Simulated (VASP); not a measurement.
OSZICAR of a VASP run on Mg₂Ge (antifluorite):

File OSZICAR:
```
       N       E                     dE             d eps       ncg     rms          rms(c)
DAV:   1     0.972604595406E+02    0.97260E+02   -0.78251E+03   966   0.214E+03
DAV:   2    -0.654556485903E+01   -0.10381E+03   -0.10040E+03   864   0.527E+02
DAV:   3    -0.243711197677E+02   -0.17826E+02   -0.17576E+02  1002   0.140E+02
DAV:   4    -0.250660794290E+02   -0.69496E+00   -0.69429E+00   970   0.314E+01
DAV:   5    -0.250811304024E+02   -0.15051E-01   -0.15047E-01  1014   0.484E+00    0.355E+00
DAV:   6    -0.232825013986E+02    0.17986E+01   -0.88464E-01   954   0.750E+00    0.189E+00
DAV:   7    -0.230289985531E+02    0.25350E+00   -0.52871E-01   978   0.552E+00    0.551E-01
DAV:   8    -0.234868506720E+02   -0.45785E+00   -0.27125E-01   896   0.610E+00    0.445E-01
DAV:   9    -0.232164744789E+02    0.27038E+00   -0.77235E-02   854   0.339E+00    0.180E-01
DAV:  10    -0.232119083187E+02    0.45662E-02   -0.36540E-03   940   0.691E-01    0.123E-01
DAV:  11    -0.232133344155E+02   -0.14261E-02   -0.20149E-03   960   0.810E-01    0.256E-02
DAV:  12    -0.232152935680E+02   -0.19592E-02   -0.14009E-03   852   0.381E-01    0.143E-02
DAV:  13    -0.232163686113E+02   -0.10750E-02   -0.11382E-03   886   0.288E-01    0.138E-02
DAV:  14    -0.232152889595E+02    0.10797E-02   -0.50556E-04   864   0.228E-01    0.135E-02
DAV:  15    -0.232162528495E+02   -0.96389E-03   -0.45487E-04   848   0.194E-01    0.426E-03
DAV:  16    -0.232163594439E+02   -0.10659E-03   -0.62096E-05   916   0.716E-02    0.407E-03
DAV:  17    -0.232163637116E+02   -0.42678E-05   -0.32453E-06   800   0.213E-02    0.248E-03
DAV:  18    -0.232163630057E+02    0.70589E-06   -0.56251E-07   660   0.609E-03
   1 F= -.23216363E+02 E0= -.23216363E+02  d E =-.120860E-08  mag=     0.0000     0.0000    -0.0000
       N       E                     dE             ncg
       N       E                     dE             ncg
       N       E                     dE             ncg
```

**Question.** Which electronic solver shows in the log?

**Answer.** It is blocked Davidson (ALGO = Normal, or the opening steps of other solvers). The INCAR had ALGO = Normal.

**Question.** How was spin treated?

**Answer.** With non-collinear spinors: mag has three components.

**Question.** Can the final energy be trusted as converged?

**Answer.** Self-consistency was reached. It stopped with EDIFF = 1E-6, NELM = 100 (r2SCAN meta-GGA with spin-orbit coupling, plane waves, VASP's PBE PAW potentials (set 64)).

The compound is Mg2Ge in the antifluorite structure. It was relaxed first.
